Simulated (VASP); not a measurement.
Consider the following.

```
HfSi
1.0
    6.86568     0.00000     0.00000
    0.00000     3.76358     0.00000
    0.00000     0.00000     5.22553
Hf Si
4 4
Direct
  0.67519   0.25000   0.37451
  0.32481   0.75000   0.62549
  0.82481   0.75000   0.87451
  0.17519   0.25000   0.12549
  0.54309   0.25000   0.86033
  0.45691   0.75000   0.13967
  0.95691   0.75000   0.36033
  0.04309   0.25000   0.63967
```

Method: r2SCAN meta-GGA, VASP's PBE PAW potentials (set 64) (plane waves; VASP 6.6.1). Run with 400 eV cut-off, 5×9×7 Γ-centred mesh, tetrahedra with Blöchl corrections, potentials Hf_pv Si. Only 33 bands were computed, 28 of them enough to hold the electrons, so states well above the Fermi level are missing and the density of states is tabulated only up to 0.95 eV.

Unless said otherwise, spin-orbit coupling is left out, though it shifts the bands of the heavy elements here.

Question: Tabulate the total density of states (states/eV per cell) against energy (eV; zero at the valence-band maximum or, without a gap, the Fermi level).

Answer: 
(E (eV), DOS (states/eV)): (-9.98, 1.19); (-9.79, 1.20); (-9.50, 0.00); (-9.31, 0.32); (-9.11, 0.63); (-8.82, 1.76); (-8.63, 0.98); (-8.44, 0.99); (-8.14, 1.71); (-7.95, 3.44); (-7.66, 3.33); (-7.47, 2.35); (-7.27, 1.75); (-6.98, 0.02); (-6.79, 0.00); (-6.60, 0.03); (-6.31, 0.57); (-6.11, 2.72); (-5.92, 3.47); (-5.63, 2.64); (-5.44, 2.56); (-5.24, 2.41); (-4.95, 3.07); (-4.76, 2.97); (-4.47, 3.41); (-4.27, 3.59); (-4.08, 4.52); (-3.79, 3.44); (-3.60, 3.73); (-3.40, 9.36); (-3.11, 4.92); (-2.92, 4.85); (-2.73, 5.35); (-2.44, 3.33); (-2.24, 3.69); (-2.05, 5.00); (-1.76, 4.76); (-1.56, 4.62); (-1.27, 3.96); (-1.08, 4.00); (-0.89, 3.03); (-0.60, 4.01); (-0.40, 2.67); (-0.21, 1.71); (0.08, 1.20); (0.27, 1.92); (0.47, 3.39); (0.76, 2.67); (0.95, 3.36)
Within 2 eV below the Fermi level the largest weight inside VASP's projection spheres is Hf d.

The structure comes from a computed database's HfSi entry (Pnma); how it stands against other phases isn't given here. It was relaxed first.
